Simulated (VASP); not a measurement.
Output of a VASP run:

### OSZICAR
```
...
   4 F= -.22938179E+02 E0= -.22938179E+02  d E =-.536088E-01
       N       E                     dE             d eps       ncg     rms          rms(c)
DAV:   1    -0.229880242049E+02   -0.49845E-01   -0.21908E+00   840   0.101E+01    0.171E+00
DAV:   2    -0.229568193999E+02    0.31205E-01   -0.11154E-01  1085   0.226E+00    0.760E-01
DAV:   3    -0.229505690344E+02    0.62504E-02   -0.14874E-02  1100   0.663E-01    0.359E-01
DAV:   4    -0.229490288575E+02    0.15402E-02   -0.23601E-03  1152   0.285E-01    0.205E-01
DAV:   5    -0.229484325522E+02    0.59631E-03   -0.12792E-03  1050   0.196E-01    0.798E-02
DAV:   6    -0.229484338855E+02   -0.13333E-05   -0.11777E-04  1129   0.799E-02    0.399E-02
DAV:   7    -0.229484384603E+02   -0.45748E-05   -0.39709E-05  1044   0.436E-02    0.208E-02
DAV:   8    -0.229484400906E+02   -0.16302E-05   -0.92796E-06   994   0.238E-02    0.840E-03
DAV:   9    -0.229484405846E+02   -0.49404E-06   -0.14508E-06  1008   0.117E-02    0.433E-03
DAV:  10    -0.229484406114E+02   -0.26814E-07   -0.60773E-08   805   0.177E-03
   5 F= -.22948441E+02 E0= -.22948441E+02  d E =-.102618E-01
       N       E                     dE             d eps       ncg     rms          rms(c)
DAV:   1    -0.229704186628E+02   -0.21978E-01   -0.10935E+00   840   0.714E+00    0.120E+00
DAV:   2    -0.229547561495E+02    0.15663E-01   -0.55711E-02  1071   0.160E+00    0.531E-01
DAV:   3    -0.229516608904E+02    0.30953E-02   -0.72441E-03  1099   0.466E-01    0.251E-01
DAV:   4    -0.229508524614E+02    0.80843E-03   -0.11742E-03  1166   0.203E-01    0.142E-01
DAV:   5    -0.229505302755E+02    0.32219E-03   -0.64291E-04  1036   0.139E-01    0.558E-02
DAV:   6    -0.229505175074E+02    0.12768E-04   -0.60290E-05  1142   0.576E-02    0.277E-02
DAV:   7    -0.229505146313E+02    0.28761E-05   -0.20815E-05  1079   0.313E-02    0.151E-02
DAV:   8    -0.229505144883E+02    0.14304E-06   -0.46348E-06   952   0.171E-02    0.626E-03
DAV:   9    -0.229505145594E+02   -0.71141E-07   -0.63881E-07  1127   0.759E-03
   6 F= -.22950515E+02 E0= -.22950515E+02  d E =-.123357E-01
       N       E                     dE             d eps       ncg     rms          rms(c)
DAV:   1    -0.229505613459E+02   -0.46858E-04   -0.25055E-03   840   0.342E-01    0.569E-02
DAV:   2    -0.229505258354E+02    0.35511E-04   -0.12521E-04  1071   0.770E-02    0.247E-02
DAV:   3    -0.229505185570E+02    0.72783E-05   -0.17345E-05  1121   0.228E-02    0.119E-02
DAV:   4    -0.229505165276E+02    0.20295E-05   -0.26711E-06  1151   0.960E-03    0.705E-03
DAV:   5    -0.229505156741E+02    0.85345E-06   -0.14767E-06  1050   0.659E-03    0.268E-03
DAV:   6    -0.229505156415E+02    0.32625E-07   -0.12548E-07   820   0.270E-03
   7 F= -.22950516E+02 E0= -.22950516E+02  d E =-.123368E-01
       N       E                     dE             d eps       ncg     rms          rms(c)
DAV:   1    -0.229505378709E+02   -0.22197E-04   -0.61941E-03   840   0.430E-01    0.969E-02
DAV:   2    -0.229505481790E+02   -0.10308E-04   -0.29746E-04   889   0.111E-01    0.560E-02
DAV:   3    -0.229505447621E+02    0.34169E-05   -0.11843E-05  1155   0.230E-02    0.213E-02
DAV:   4    -0.229505437418E+02    0.10203E-05   -0.29372E-06  1071   0.962E-03    0.773E-03
DAV:   5    -0.229505435373E+02    0.20447E-06   -0.24909E-07   924   0.332E-03    0.221E-03
DAV:   6    -0.229505435189E+02    0.18417E-07   -0.59548E-08   532   0.191E-03
   8 F= -.22950544E+02 E0= -.22950544E+02  d E =-.278774E-04
```

### OUTCAR
```
------------------------ aborting loop because EDIFF is reached ----------------------------------------
  FORCE on cell =-STRESS in cart. coord.  units (eV):
  Direction    XX          YY          ZZ          XY          YZ          ZX
  --------------------------------------------------------------------------------------
  Total       -0.0336143     -0.0336143     -0.0266435     -0.0000000      0.0000000      0.0000000
  in kB       -0.6356492     -0.6356492     -0.5038308     -0.0000000      0.0000000      0.0000000
  external PRESSURE =      -0.5917097 kB  Pullay stress =       0.0000000 kB
  volume of cell :       84.73
      direct lattice vectors                 reciprocal lattice vectors
     1.825341176 -3.161583500 -0.000000000     0.273921394 -0.158148599  0.000000000
     1.825341176  3.161583500  0.000000000     0.273921394  0.158148599  0.000000000
    -0.000000000  0.000000000  7.340722316     0.000000000 -0.000000000  0.136226376
  FREE ENERGIE OF THE ION-ELECTRON SYSTEM (eV)
  ---------------------------------------------------
  free  energy   TOTEN  =       -22.9505435189 eV

  energy  without entropy=      -22.9505435189  energy(sigma->0) =      -22.95054352

 reached required accuracy - stopping structural energy minimisation
```
(Selected blocks of OUTCAR.)

### POSCAR
```
HfS2
1
    1.8616726763    -3.2245114390     0.0000000000
    1.8616726763     3.2245114390     0.0000000000
    0.0000000000     0.0000000000     7.0570022589
Hf S
1 2
Direct
  0.0000000000   0.0000000000   0.0000000000
  0.3333330000   0.6666670000   0.2079918535
  0.6666670000   0.3333330000   0.7920081465
```

**Question.** Reconstruct the remaining input files.

**Answer.** One answer among several that fit: the input of the run itself, PW91 GGA, plane waves, VASP's PBE PAW potentials (set 64).

**KPOINTS**
```
Automatic mesh
0
Gamma
7 7 4
0 0 0
```

**INCAR**
```
SYSTEM = HfS2
PREC = Accurate
ENCUT = 520
EDIFF = 1E-7
NELM = 100
ALGO = Normal
LREAL = .FALSE.
LASPH = .TRUE.
ISMEAR = 0
SIGMA = 0.05
GGA = 91
LMAXMIX = 6
LWAVE = .FALSE.
LCHARG = .FALSE.
ISIF = 4
IBRION = 2
NSW = 30
EDIFFG = -0.01
```

POTCAR, in this order: Hf_pv S (PBE.64 set). Program: vasp_std.

Without a dispersion term in the relaxation, distances and binding between the weakly bound layers, chains or molecules are unreliable, and so is what depends on them.

The compound is HfS2 in the 1T layered structure. This cell is one point of a volume scan, at 1.06 of the reference volume. Symmetry was kept, so distortions that lower it aren't found.
